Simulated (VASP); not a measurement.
```yaml
crystal:
  lattice:
    - [1.56993, -2.71920, 0.00000]
    - [1.56993, 2.71920, 0.00000]
    - [0.00000, 0.00000, 12.37245]
  atoms:
    - { symbol: Mo, position: [0.33333, 0.66667, 0.25000] }
    - { symbol: Mo, position: [0.66667, 0.33333, 0.75000] }
    - { symbol: S, position: [0.33333, 0.66667, 0.87596] }
    - { symbol: S, position: [0.66667, 0.33333, 0.37596] }
    - { symbol: S, position: [0.66667, 0.33333, 0.12404] }
    - { symbol: S, position: [0.33333, 0.66667, 0.62404] }
```

The numbers are results of PBEsol GGA, VASP's PBE PAW potentials (set 64) (plane waves; VASP), not measurements. Numerical set-up: 480 eV cut-off, 12×12×4 Γ-centred mesh, Gaussian smearing of 0.050 eV, potentials Mo_sv S.

Without a dispersion term in the relaxation, distances and binding between the weakly bound layers, chains or molecules are unreliable, and so is what depends on them.

Each row applies one change to this cell, which was relaxed at other settings and keeps the small stress of the first row; at a fixed cut-off the stress holds a Pulay part, so it need not integrate to ΔE exactly. Stress is in GPa, positive when the cell is compressed; gaps are those on the k-mesh, and 0.00 means metallic.

```
change                                                   ΔE (meV/atom)         σxx         σyy         σzz  largest shear component, with its sign (GPa)  largest force (eV/Å)    gap (eV)
-------------------------------------------------------  -------------  ----------  ----------  ----------  --------------------------------------------  --------------------  ----------
none                                                               0.0        0.24        0.24        0.47                                          0.00                 0.006        0.90
uniaxial strain of +0.5 % along z with the ions relaxed           -0.2        0.19        0.19        0.25                                          0.00                 0.000        0.93
uniaxial strain of -0.5 % along z with the ions relaxed            0.3        0.26        0.26        0.59                                          0.00                 0.000        0.87
uniaxial strain of +1.0 % along z with the ions relaxed           -0.4        0.16        0.16        0.12                                          0.00                 0.000        0.96
uniaxial strain of -1.0 % along z with the ions relaxed            0.7        0.30        0.30        0.79                                          0.00                 0.000        0.85
uniaxial strain of +1.5 % along z with the ions relaxed           -0.4        0.13        0.13       -0.01                                          0.00                 0.000        0.99
uniaxial strain of -1.5 % along z with the ions relaxed            1.3        0.35        0.35        1.02                                          0.00                 0.000        0.82
uniaxial strain of +2.0 % along z with the ions relaxed           -0.5        0.11        0.11       -0.11                                          0.00                 0.000        1.01
uniaxial strain of -2.0 % along z with the ions relaxed            1.9        0.41        0.41        1.30                                          0.00                 0.003        0.79
uniaxial strain of +2.5 % along z with the ions relaxed           -0.4        0.09        0.09       -0.20                                          0.00                 0.000        1.04
uniaxial strain of -2.5 % along z with the ions relaxed     (withheld)  (withheld)  (withheld)  (withheld)                                    (withheld)            (withheld)  (withheld)
uniaxial strain of +3.0 % along z with the ions relaxed           -0.3        0.07        0.07       -0.27                                          0.00                 0.000        1.07
uniaxial strain of -3.0 % along z with the ions relaxed     (withheld)  (withheld)  (withheld)  (withheld)                                    (withheld)            (withheld)  (withheld)
```

Q: Some entries are withheld; supply them.

A: 
- uniaxial strain of -3.0 % along z with the ions relaxed, ΔE (meV/atom): 3.7
- uniaxial strain of -3.0 % along z with the ions relaxed, σxx: 0.52
- uniaxial strain of -3.0 % along z with the ions relaxed, σyy: 0.52
- uniaxial strain of -3.0 % along z with the ions relaxed, σzz: 1.87
- uniaxial strain of -3.0 % along z with the ions relaxed, largest shear component, with its sign (GPa): 0.00
- uniaxial strain of -3.0 % along z with the ions relaxed, largest force (eV/Å): 0.000
- uniaxial strain of -3.0 % along z with the ions relaxed, gap (eV): 0.72
- uniaxial strain of -2.5 % along z with the ions relaxed, ΔE (meV/atom): 2.8
- uniaxial strain of -2.5 % along z with the ions relaxed, σxx: 0.46
- uniaxial strain of -2.5 % along z with the ions relaxed, σyy: 0.46
- uniaxial strain of -2.5 % along z with the ions relaxed, σzz: 1.55
- uniaxial strain of -2.5 % along z with the ions relaxed, largest shear component, with its sign (GPa): 0.00
- uniaxial strain of -2.5 % along z with the ions relaxed, largest force (eV/Å): 0.000
- uniaxial strain of -2.5 % along z with the ions relaxed, gap (eV): 0.76

Failed runs are left out, and for metals the shear rows, which the mesh's noise covers.

The compound is MoS2 in the 2H layered structure.
